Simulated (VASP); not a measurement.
```
CELL_PARAMETERS angstrom
      1.50275    -2.60283     0.00000
      1.50275     2.60283     0.00000
      0.00000     0.00000     3.28940
ATOMIC_POSITIONS crystal
  Al 0.00000 0.00000 0.00000
  B  0.33333 0.66667 0.50000
  B  0.66667 0.33333 0.50000
```

Level of theory: optB86b-vdW, VASP's PBE PAW potentials (set 64) (plane waves; VASP). Numerical set-up: 520 eV cut-off, Gaussian smearing of 0.050 eV, potentials Al B.

Problem. Give the energies of bands 2 to 7 at the high-symmetry points, in eV from the Fermi level.

Solution. 
```
band      Γ       M      K       A      L      H
----  -----  ------  -----  ------  -----  -----
2     -5.32  -11.11  -9.98  -11.37  -9.62  -8.42
3     -1.67   -4.70  -9.34   -1.04  -6.95  -8.13
4     -1.67   -1.55   0.15   -1.04  -5.14  -5.25
5     -0.82    0.92   0.15    4.48  -4.03  -5.25
6      3.36    1.34   4.07    4.48   3.67  -1.71
7      3.36    3.14   4.07    6.39   4.71   8.85
```

It has no gap at this level: it comes out as a metal or semimetal.

The compound is AlB2 in the AlB2 type structure. It was relaxed first. The electron count is odd and the run is not spin-polarised, which forces a metal.
